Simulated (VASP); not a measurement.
The input files of a VASP run:

**KPOINTS**
```
Automatic mesh
0
Monkhorst-Pack
8 7 2
0 0 0
```

File POSCAR:
```
TiS2
1
    1.7391000000    -3.0122100000     0.0000000000
    1.7391000000     3.0122100000     0.0000000000
    0.0000000000     0.0000000000     5.8140000000
Ti S
1 2
Direct
  0.0000000000   0.0000000000   0.0000000000
  0.3333330000   0.6666670000   0.2500000000
  0.6666670000   0.3333330000   0.7500000000
```

### INCAR
```
SYSTEM = TiS2
PREC = Accurate
ENCUT = 400
EDIFF = 1E-6
NELM = 100
ALGO = Normal
LREAL = .FALSE.
LASPH = .TRUE.
ISMEAR = 1
SIGMA = 0.1
GGA = PE
LMAXMIX = 4
LWAVE = .FALSE.
LCHARG = .FALSE.
ISIF = 2
```

POTCAR, in this order: Ti_sv S (PBE.64 set). Program: vasp_std.

Does this input run properly? What does VASP do?

There is a fault: the mesh has unequal divisions along equivalent axes and breaks the lattice's symmetry. The run ends without an error. Against the sound run, the energy per atom (σ→0) decreases by 0.005 eV/atom; the pressure falls by 0.09 GPa.

### standard output
```
 POSCAR found type information on POSCAR TiS
 POSCAR found :  2 types and       3 ions
 Reading from existing POTCAR
 Reading from existing POTCAR
 LDA part: xc-table for (Slater+PW92), standard interpolation

 -----------------------------------------------------------------------------
|                                                                             |
|           W    W    AA    RRRRR   N    N  II  N    N   GGGG   !!!           |
|           W    W   A  A   R    R  NN   N  II  NN   N  G    G  !!!           |
|           W    W  A    A  R    R  N N  N  II  N N  N  G       !!!           |
|           W WW W  AAAAAA  RRRRR   N  N N  II  N  N N  G  GGG   !            |
|           WW  WW  A    A  R   R   N   NN  II  N   NN  G    G                |
|           W    W  A    A  R    R  N    N  II  N    N   GGGG   !!!           |
|                                                                             |
|     Your reciprocal lattice and k-lattice belong to different lattice       |
|     classes:                                                                |
|                                                                             |
|        The reciprocal lattice is hexagonal,                                 |
|        whereas your k-lattice is simple monoclinic.                         |
|                                                                             |
|     Results are often still useful ...                                      |
|                                                                             |
 -----------------------------------------------------------------------------

 POSCAR, INCAR and KPOINTS ok, starting setup
 WAVECAR not read
 entering main loop
       N       E                     dE             d eps       ncg     rms          rms(c)
DAV:   1     0.179777391875E+03    0.17978E+03   -0.10341E+04  1800   0.125E+03
DAV:   2    -0.712420627132E+01   -0.18690E+03   -0.18460E+03  2064   0.339E+02
DAV:   3    -0.236120218021E+02   -0.16488E+02   -0.15983E+02  2656   0.968E+01
DAV:   4    -0.240364832253E+02   -0.42446E+00   -0.42433E+00  2472   0.160E+01
DAV:   5    -0.240537457887E+02   -0.17263E-01   -0.17262E-01  2776   0.265E+00    0.140E+01
DAV:   6    -0.212549869829E+02    0.27988E+01   -0.48891E+01  2544   0.527E+01    0.127E+01
DAV:   7    -0.203032825547E+02    0.95170E+00   -0.31385E+01  2608   0.371E+01    0.593E+00
DAV:   8    -0.199439783195E+02    0.35930E+00   -0.52979E+00  2256   0.173E+01    0.297E+00
DAV:   9    -0.198956091480E+02    0.48369E-01   -0.28734E-01  2184   0.435E+00    0.112E+00
DAV:  10    -0.198853637822E+02    0.10245E-01   -0.15605E-01  2552   0.282E+00    0.476E-01
DAV:  11    -0.198874790381E+02   -0.21153E-02   -0.45523E-02  2496   0.147E+00    0.368E-01
DAV:  12    -0.198850583274E+02    0.24207E-02   -0.12336E-02  2552   0.755E-01    0.807E-02
DAV:  13    -0.198850435308E+02    0.14797E-04   -0.29937E-04  2160   0.118E-01    0.336E-02
DAV:  14    -0.198850302314E+02    0.13299E-04   -0.13749E-04  2872   0.686E-02    0.140E-02
DAV:  15    -0.198850314943E+02   -0.12629E-05   -0.47652E-06  1904   0.195E-02    0.791E-03
DAV:  16    -0.198850316968E+02   -0.20250E-06   -0.14520E-06  1544   0.701E-03
   1 F= -.19885032E+02 E0= -.19885240E+02  d E =0.623962E-03
```

File OUTCAR:
```
------------------------ aborting loop because EDIFF is reached ----------------------------------------
  FORCE on cell =-STRESS in cart. coord.  units (eV):
  Direction    XX          YY          ZZ          XY          YZ          ZX
  --------------------------------------------------------------------------------------
  Total       -1.9795875     -1.9795881     -1.6652304      0.0000000      0.0000000      0.0000000
  in kB      -52.0679479    -52.0679631    -43.7995940      0.0000000      0.0000000      0.0000000
  external PRESSURE =     -49.3118350 kB  Pullay stress =       0.0000000 kB
  volume of cell :       60.91
      direct lattice vectors                 reciprocal lattice vectors
     1.739100000 -3.012210000  0.000000000     0.287505031 -0.165991083  0.000000000
     1.739100000  3.012210000  0.000000000     0.287505031  0.165991083  0.000000000
     0.000000000  0.000000000  5.814000000     0.000000000  0.000000000  0.171998624
  FREE ENERGIE OF THE ION-ELECTRON SYSTEM (eV)
  ---------------------------------------------------
  free  energy   TOTEN  =       -19.8850316968 eV

  energy  without entropy=      -19.8856556588  energy(sigma->0) =      -19.88523968
```
(Selected blocks of OUTCAR.)

To mend it, correct KPOINTS.
**KPOINTS**
```
Automatic mesh
0
Gamma
8 8 4
0 0 0
```
The mended run (PBE GGA, plane waves, VASP's PBE PAW potentials (set 64)) converges, and its OSZICAR ends with
```
   1 F= -.19870630E+02 E0= -.19870890E+02  d E =0.777425E-03
```

The compound is TiS2 in the 1T layered structure. The cell was not relaxed at this level.
